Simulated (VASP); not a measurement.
Given:

```
CELL_PARAMETERS angstrom
      0.00000     1.95574     1.95574
      1.95574     0.00000     1.95574
      1.95574     1.95574     0.00000
ATOMIC_POSITIONS crystal
  Pd 0.00000 0.00000 0.00000
```

These are r2SCAN meta-GGA, VASP's PBE PAW potentials (set 64) (plane waves; VASP) values and carry that method's errors. Numerical set-up: 480 eV cut-off, 20×20×20 Γ-centred mesh, first-order Methfessel-Paxton smearing of 0.10 eV, potentials Pd.

Stress in GPa, positive for a compressed cell; the cube axes lie along x, y and z, and the ions stay on their sites.

| strain | σxx | σyy | σzz |
|---|---|---|---|
| none | 0.11 | 0.11 | 0.11 |
| εxx = +0.5 %, εyy = +0.5 % | -1.76 | -1.76 | -1.56 |
| εxx = -0.5 %, εyy = -0.5 % | 2.11 | 2.11 | 1.88 |
| εxx = +1.0 %, εyy = +1.0 % | -3.51 | -3.51 | -3.14 |
| εxx = -1.0 %, εyy = -1.0 % | 4.25 | 4.25 | 3.73 |
| εxx = +1.5 %, εyy = +1.5 % | -5.14 | -5.14 | -4.63 |
| εxx = -1.5 %, εyy = -1.5 % | 6.54 | 6.54 | 5.68 |
| εxx = +2.0 %, εyy = +2.0 % | -6.67 | -6.67 | -6.04 |
| εxx = -2.0 %, εyy = -2.0 % | 8.99 | 8.99 | 7.74 |

Fit C11 and C12 to these rows, and predict the stress for εxx = +3.0 %, εyy = +3.0 %.

Least squares on Δσ_i = −C11 ε_i − C12 (ε_j + ε_k) over all components shown gives C11 = 218 GPa and C12 = 172 GPa, and so σxx, σyy, σzz = -11.60, -11.60, -10.21 GPa. The run gave -9.40, -9.40, -8.65 GPa; the difference holds the non-linear terms and numerical noise.

Left out are shears, moved atoms, failed runs and, from the fit, strains over 2.5 %.

The compound is Pd in the fcc structure.
